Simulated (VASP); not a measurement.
Method: PBE GGA, VASP's PBE PAW potentials (set 64) (plane waves; VASP).

Input for VASP

### INCAR
```
ALGO = Normal
EDIFF = 1E-7
ENCUT = 650
GGA = PE
IBRION = 6
ISIF = 3
ISMEAR = 1
LASPH = .TRUE.
LCHARG = .FALSE.
LREAL = .FALSE.
LWAVE = .FALSE.
NELM = 100
NFREE = 2
NSW = 1
POTIM = 0.015
PREC = Accurate
SIGMA = 0.1
SYSTEM = Li
```

POSCAR:
```
Li
2.9689020
 -0.5773502563   0.5773502563   0.5773502563
  0.5773502563  -0.5773502563   0.5773502563
  0.5773502563   0.5773502563  -0.5773502563
Li
1
Cartesian
  0.0000000000   0.0000000000   0.0000000000
```

KPOINTS:
```
Automatic mesh
0
Gamma
13 13 13
0 0 0
```

POTCAR, in this order: Li_sv (PBE.64 set). Program: vasp_std.

Output of the run:

File OUTCAR:
```
 ion  position               nearest neighbor table
   1  0.000  0.000  0.000-
  LATTYP: Found a body centered cubic cell.
 ALAT       =     3.4281926614
 Subroutine PRICEL returns:
 Original cell was already a primitive cell.
 Subroutine GETGRP returns: Found 48 space group operations
The static configuration has the point symmetry O_h .
The dynamic configuration has the point symmetry O_h .
 Subroutine INISYM returns: Found 48 space group operations
 Subroutine IBZKPT returns following result:
 Found     84 irreducible k-points:

 Following reciprocal coordinates:
            Coordinates               Weight
  0.000000  0.000000  0.000000      1.000000
  0.076923  0.000000  0.000000     12.000000
  0.153846  0.000000  0.000000     12.000000
  0.230769  0.000000  0.000000     12.000000
  0.307692  0.000000  0.000000     12.000000
  0.384615  0.000000  0.000000     12.000000
  0.461538  0.000000  0.000000     12.000000
  0.076923  0.076923  0.000000     24.000000
  0.153846  0.076923  0.000000     48.000000
  0.230769  0.076923  0.000000     48.000000
  0.307692  0.076923  0.000000     48.000000
  0.384615  0.076923  0.000000     48.000000
  0.461538  0.076923  0.000000     24.000000
  0.153846  0.153846  0.000000     24.000000
  0.230769  0.153846  0.000000     48.000000
  0.307692  0.153846 -0.000000     48.000000
  0.384615  0.153846  0.000000     48.000000
  0.230769  0.230769  0.000000     24.000000
  0.307692  0.230769  0.000000     48.000000
  0.384615  0.230769  0.000000     24.000000
  0.307692  0.307692  0.000000     24.000000
  0.076923  0.076923  0.076923      8.000000
  0.153846  0.076923  0.076923     24.000000
  0.230769  0.076923  0.076923     24.000000
  0.307692  0.076923  0.076923     24.000000
  0.384615  0.076923  0.076923     24.000000
 -0.076923  0.076923  0.076923      6.000000
  0.153846  0.153846  0.076923     24.000000
  0.230769  0.153846  0.076923     48.000000
  0.307692  0.153846  0.076923     48.000000
  0.384615  0.153846  0.076923     24.000000
 -0.153846  0.153846  0.076923     24.000000
  0.230769  0.230769  0.076923     24.000000
  0.307692  0.230769  0.076923     48.000000
 -0.230769  0.230769  0.076923     24.000000
 -0.153846  0.230769  0.076923     24.000000
  0.307692  0.307692  0.076923      8.000000
 -0.307692  0.307692  0.076923     24.000000
 -0.230769  0.307692  0.076923     48.000000
 -0.384615  0.384615  0.076923     24.000000
 Subroutine IBZKPT_HF returns following result:
   k-points           NKPTS =     84   k-points in BZ     NKDIM =     84   number of bands    NBANDS=      5
   number of dos      NEDOS =    301   number of ions     NIONS =      1
   total plane-waves  NPLWV =  21952
   dimension x,y,z NGX =    28 NGY =   28 NGZ =   28
   dimension x,y,z NGXF=    56 NGYF=   56 NGZF=   56
   ions per type =               1
   PREC   = accura    normal or accurate (medium, high low for compatibility)
   ISTART =      0    job   : 0-new  1-cont  2-samecut
   ICHARG =      2    charge: 1-file 2-atom 10-const
   ISPIN  =      1    spin polarized calculation?
   LNONCOLLINEAR =      F non collinear calculations
   LSORBIT =      F    spin-orbit coupling
   INIWAV =      1    electr: 0-lowe 1-rand  2-diag
   ENCUT  =  650.0 eV  47.77 Ry    6.91 a.u.   6.17  6.17  6.17*2*pi/ulx,y,z
   NELM   =    100;   NELMIN=  2; NELMDL= -5     # of ELM steps
   EDIFF  = 0.1E-06   stopping-criterion for ELM
   LREAL  =      F    real-space projection
   NLSPLINE    = F    spline interpolate recip. space projectors
   LMAXMIX     =    2 max onsite mixed and CHGCAR
...
```

### OSZICAR
```
...
DAV:   6    -0.190528490737E+01   -0.94432E-06   -0.13402E-06  2875   0.128E-02    0.209E-03
DAV:   7    -0.190528488676E+01    0.20605E-07   -0.14275E-07  1570   0.456E-03
   5 F= -.19052849E+01 E0= -.19053136E+01  d E =0.861046E-04
       N       E                     dE             d eps       ncg     rms          rms(c)
DAV:   1    -0.190399682030E+01    0.12881E-02   -0.23867E-01  2280   0.644E+00    0.508E-01
DAV:   2    -0.190602044383E+01   -0.20236E-02   -0.30005E-02  2470   0.161E+00    0.421E-01
DAV:   3    -0.190538038596E+01    0.64006E-03   -0.47772E-03  3710   0.478E-01    0.280E-01
DAV:   4    -0.190482380389E+01    0.55658E-03   -0.77755E-04  3610   0.236E-01    0.320E-02
DAV:   5    -0.190482092121E+01    0.28827E-05   -0.31691E-05  2690   0.554E-02    0.114E-02
DAV:   6    -0.190482076130E+01    0.15991E-06   -0.49146E-06  3110   0.184E-02    0.127E-03
DAV:   7    -0.190482069341E+01    0.67891E-07   -0.15547E-07  1605   0.501E-03
   6 F= -.19048207E+01 E0= -.19048450E+01  d E =0.728779E-04
       N       E                     dE             d eps       ncg     rms          rms(c)
DAV:   1    -0.190396805770E+01    0.85270E-03   -0.30604E-01  2335   0.734E+00    0.680E-01
DAV:   2    -0.190608305087E+01   -0.21150E-02   -0.25701E-02  2300   0.151E+00    0.495E-01
DAV:   3    -0.190536892583E+01    0.71413E-03   -0.29059E-03  3565   0.407E-01    0.142E-01
DAV:   4    -0.190528772905E+01    0.81197E-04   -0.27189E-04  2685   0.166E-01    0.374E-02
DAV:   5    -0.190528417768E+01    0.35514E-05   -0.63552E-05  3195   0.680E-02    0.265E-03
DAV:   6    -0.190528492267E+01   -0.74499E-06   -0.99807E-07  2215   0.126E-02    0.218E-03
DAV:   7    -0.190528493219E+01   -0.95202E-08   -0.99228E-08  1545   0.413E-03
   7 F= -.19052849E+01 E0= -.19053136E+01  d E =0.861040E-04
       N       E                     dE             d eps       ncg     rms          rms(c)
DAV:   1    -0.190464913801E+01    0.63578E-03   -0.20418E-01  7015   0.615E+00    0.407E-01
DAV:   2    -0.190524578002E+01   -0.59664E-03   -0.62488E-03  7150   0.798E-01    0.276E-01
DAV:   3    -0.190515492519E+01    0.90855E-04   -0.63279E-04 10555   0.201E-01    0.543E-02
DAV:   4    -0.190514336859E+01    0.11557E-04   -0.82953E-05  7045   0.869E-02    0.187E-02
DAV:   5    -0.190514077511E+01    0.25935E-05   -0.11735E-05 10025   0.288E-02    0.120E-03
DAV:   6    -0.190514023784E+01    0.53728E-06   -0.22425E-07  5205   0.601E-03    0.104E-03
DAV:   7    -0.190514023573E+01    0.21082E-08   -0.19150E-08  3300   0.197E-03
   8 F= -.19051402E+01 E0= -.19051650E+01  d E =0.742120E-04
       N       E                     dE             d eps       ncg     rms          rms(c)
DAV:   1    -0.190424892692E+01    0.89131E-03   -0.16732E-01  6315   0.507E+00    0.428E-01
DAV:   2    -0.190484610399E+01   -0.59718E-03   -0.32350E-04  7545   0.219E-01    0.261E-01
DAV:   3    -0.190513687682E+01   -0.29077E-03   -0.67036E-05  7380   0.897E-02    0.316E-03
DAV:   4    -0.190513961805E+01   -0.27412E-05   -0.33303E-07  8015   0.670E-03    0.165E-03
DAV:   5    -0.190514043555E+01   -0.81750E-06   -0.50454E-08  6185   0.270E-03    0.658E-05
DAV:   6    -0.190514051378E+01   -0.78228E-07   -0.12375E-09  3320   0.467E-04
   9 F= -.19051405E+01 E0= -.19051653E+01  d E =0.742134E-04
       N       E                     dE             d eps       ncg     rms          rms(c)
DAV:   1    -0.190497381601E+01    0.16662E-03   -0.17109E-01  6260   0.511E+00    0.304E-01
DAV:   2    -0.190513020768E+01   -0.15639E-03   -0.32717E-04  7615   0.216E-01    0.185E-01
DAV:   3    -0.190513308149E+01   -0.28738E-05   -0.37705E-05  7275   0.669E-02    0.272E-03
DAV:   4    -0.190513488421E+01   -0.18027E-05   -0.19070E-07  8150   0.497E-03    0.149E-03
DAV:   5    -0.190513998308E+01   -0.50989E-05   -0.28408E-08  4755   0.192E-03    0.879E-05
DAV:   6    -0.190514039186E+01   -0.40878E-06   -0.89455E-10  3230   0.388E-04    0.406E-05
DAV:   7    -0.190514054932E+01   -0.15746E-06   -0.16226E-10  3100   0.170E-04    0.318E-06
DAV:   8    -0.190514053723E+01    0.12096E-07   -0.42610E-11  3040   0.829E-05
  10 F= -.19051405E+01 E0= -.19051653E+01  d E =0.742174E-04
       N       E                     dE             d eps       ncg     rms          rms(c)
DAV:   1    -0.190424722609E+01    0.89332E-03   -0.17888E-01  6315   0.534E+00    0.428E-01
DAV:   2    -0.190482780019E+01   -0.58057E-03   -0.34409E-04  7695   0.229E-01    0.261E-01
DAV:   3    -0.190513989179E+01   -0.31209E-03   -0.66536E-05  7315   0.896E-02    0.311E-03
DAV:   4    -0.190514055132E+01   -0.65953E-06   -0.36327E-07  7945   0.688E-03    0.184E-03
DAV:   5    -0.190514078131E+01   -0.22999E-06   -0.61073E-08  6325   0.296E-03    0.929E-05
DAV:   6    -0.190514078642E+01   -0.51156E-08   -0.94516E-10  3300   0.435E-04
  11 F= -.19051408E+01 E0= -.19051655E+01  d E =0.742180E-04
       N       E                     dE             d eps       ncg     rms          rms(c)
DAV:   1    -0.190437042978E+01    0.77035E-03   -0.15192E-01  6260   0.476E+00    0.304E-01
DAV:   2    -0.190482894886E+01   -0.45852E-03   -0.27239E-04  7630   0.200E-01    0.185E-01
DAV:   3    -0.190514797778E+01   -0.31903E-03   -0.35519E-05  7185   0.656E-02    0.277E-03
DAV:   4    -0.190514532097E+01    0.26568E-05   -0.20532E-07  7865   0.486E-03    0.121E-03
DAV:   5    -0.190514108378E+01    0.42372E-05   -0.17458E-08  4415   0.154E-03    0.913E-05
DAV:   6    -0.190514076160E+01    0.32217E-06   -0.81470E-10  3160   0.372E-04    0.388E-05
DAV:   7    -0.190514050468E+01    0.25692E-06   -0.21524E-10  3065   0.182E-04    0.549E-06
DAV:   8    -0.190514052501E+01   -0.20327E-07   -0.67951E-11  3025   0.953E-05
  12 F= -.19051405E+01 E0= -.19051653E+01  d E =0.742171E-04
       N       E                     dE             d eps       ncg     rms          rms(c)
DAV:   1    -0.190424801614E+01    0.89249E-03   -0.18268E-01  6320   0.534E+00    0.428E-01
DAV:   2    -0.190482773790E+01   -0.57972E-03   -0.33639E-04  7590   0.226E-01    0.261E-01
DAV:   3    -0.190513987081E+01   -0.31213E-03   -0.66484E-05  7365   0.896E-02    0.317E-03
DAV:   4    -0.190514054680E+01   -0.67599E-06   -0.36775E-07  7915   0.678E-03    0.181E-03
DAV:   5    -0.190514078103E+01   -0.23424E-06   -0.58930E-08  6450   0.291E-03    0.883E-05
DAV:   6    -0.190514078640E+01   -0.53709E-08   -0.97142E-10  3210   0.444E-04
  13 F= -.19051408E+01 E0= -.19051655E+01  d E =0.742174E-04
       N       E                     dE             d eps       ncg     rms          rms(c)
DAV:   1    -0.190454355225E+01    0.59723E-03   -0.11200E+00   840   0.128E+01    0.216E-01
DAV:   2    -0.190509519342E+01   -0.55164E-03   -0.29338E-03   915   0.638E-01    0.131E-01
DAV:   3    -0.190530349144E+01   -0.20830E-03   -0.46766E-05  1300   0.800E-02    0.210E-03
DAV:   4    -0.190530150253E+01    0.19889E-05   -0.24169E-07   955   0.441E-03    0.120E-03
DAV:   5    -0.190529672261E+01    0.47799E-05   -0.13394E-08   995   0.131E-03    0.859E-05
DAV:   6    -0.190529645584E+01    0.26676E-06   -0.55152E-10   460   0.245E-04    0.197E-05
DAV:   7    -0.190529636694E+01    0.88900E-07   -0.18038E-10   430   0.120E-04
  14 F= -.19052964E+01 E0= -.19052949E+01  d E =-.428546E-05
       N       E                     dE             d eps       ncg     rms          rms(c)
DAV:   1    -0.190434558387E+01    0.95087E-03   -0.41435E+00   840   0.245E+01    0.184E-02
DAV:   2    -0.190528522380E+01   -0.93964E-03   -0.93596E-03   840   0.118E+00    0.111E-02
DAV:   3    -0.190529614609E+01   -0.10922E-04   -0.10742E-04  1315   0.105E-01    0.452E-03
DAV:   4    -0.190529643981E+01   -0.29373E-06   -0.18141E-06   890   0.139E-02    0.536E-04
DAV:   5    -0.190529641183E+01    0.27986E-07   -0.22681E-08  1080   0.183E-03
  15 F= -.19052964E+01 E0= -.19052950E+01  d E =-.428294E-05
```

File OUTCAR:
```
------------------------ aborting loop because EDIFF is reached ----------------------------------------
  FORCE on cell =-STRESS in cart. coord.  units (eV):
  Direction    XX          YY          ZZ          XY          YZ          ZX
  --------------------------------------------------------------------------------------
  Total       -0.0165750     -0.0165750     -0.0165750      0.0000000     -0.0000000     -0.0000000
  in kB       -1.3182485     -1.3182485     -1.3182485      0.0000000     -0.0000000     -0.0000000
  external PRESSURE =      -1.3182485 kB  Pullay stress =       0.0000000 kB
  volume of cell :       20.14
      direct lattice vectors                 reciprocal lattice vectors
    -1.714096331  1.714096331  1.714096331     0.000000000  0.291698892  0.291698892
     1.714096331 -1.714096331  1.714096331     0.291698892  0.000000000  0.291698892
     1.714096331  1.714096331 -1.714096331     0.291698892  0.291698892  0.000000000
 POSITION                                       TOTAL-FORCE (eV/Angst)
 -----------------------------------------------------------------------------------
     -0.01500      0.00000      0.00000         0.000000      0.000000      0.000000
 -----------------------------------------------------------------------------------
    total drift:                               -0.000012     -0.000000     -0.000000
  FREE ENERGIE OF THE ION-ELECTRON SYSTEM (eV)
  ---------------------------------------------------
  free  energy   TOTEN  =        -1.9052964118 eV

  energy  without entropy=       -1.9052921289  energy(sigma->0) =       -1.90529498

   1 f  =    0.000000 THz     0.000000 2PiTHz    0.000000 cm-1     0.000000 meV
             X         Y         Z           dx          dy          dz
      0.000000  0.000000  0.000000     1.000000    0.000000    0.000000

   2 f  =    0.000000 THz     0.000000 2PiTHz    0.000000 cm-1     0.000000 meV
             X         Y         Z           dx          dy          dz
      0.000000  0.000000  0.000000     0.000000    1.000000    0.000000

   3 f  =    0.000000 THz     0.000000 2PiTHz    0.000000 cm-1     0.000000 meV
             X         Y         Z           dx          dy          dz
      0.000000  0.000000  0.000000     0.000000    0.000000    1.000000

 ELASTIC MODULI CONTR FROM IONIC RELAXATION (kBar)
 Direction    XX          YY          ZZ          XY          YZ          ZX
 --------------------------------------------------------------------------------
 XX           0.0000      0.0000      0.0000      0.0000      0.0000      0.0000
 YY           0.0000      0.0000      0.0000      0.0000      0.0000      0.0000
 ZZ           0.0000      0.0000      0.0000      0.0000      0.0000      0.0000
 XY           0.0000      0.0000      0.0000      0.0000      0.0000      0.0000
 YZ           0.0000      0.0000      0.0000      0.0000      0.0000      0.0000
 ZX           0.0000      0.0000      0.0000      0.0000      0.0000      0.0000
 --------------------------------------------------------------------------------

 TOTAL ELASTIC MODULI (kBar)
 Direction    XX          YY          ZZ          XY          YZ          ZX
 --------------------------------------------------------------------------------
 XX         175.1371    116.9050    116.9050     -0.0000     -0.0000     -0.0000
 YY         116.9050    175.1371    116.9050     -0.0000     -0.0000      0.0000
 ZZ         116.9050    116.9050    175.1371     -0.0000     -0.0000      0.0000
 XY          -0.0000     -0.0000     -0.0000    117.4959      0.0000      0.0000
 YZ          -0.0000     -0.0000     -0.0000      0.0000    117.4959      0.0000
 ZX          -0.0000      0.0000      0.0000      0.0000      0.0000    117.4959
 --------------------------------------------------------------------------------
```
(Selected blocks of OUTCAR.)

Finite-difference elastic constants of metals are sensitive to mesh and smearing. Only one mesh (13×13×13) and one smearing width (0.1 eV) were run here, so the small shear constant (C11 − C12)/2 of this soft metal may be far from converged.

The compound is Li in the bcc structure. It was relaxed first, which changed the volume by -5 %.
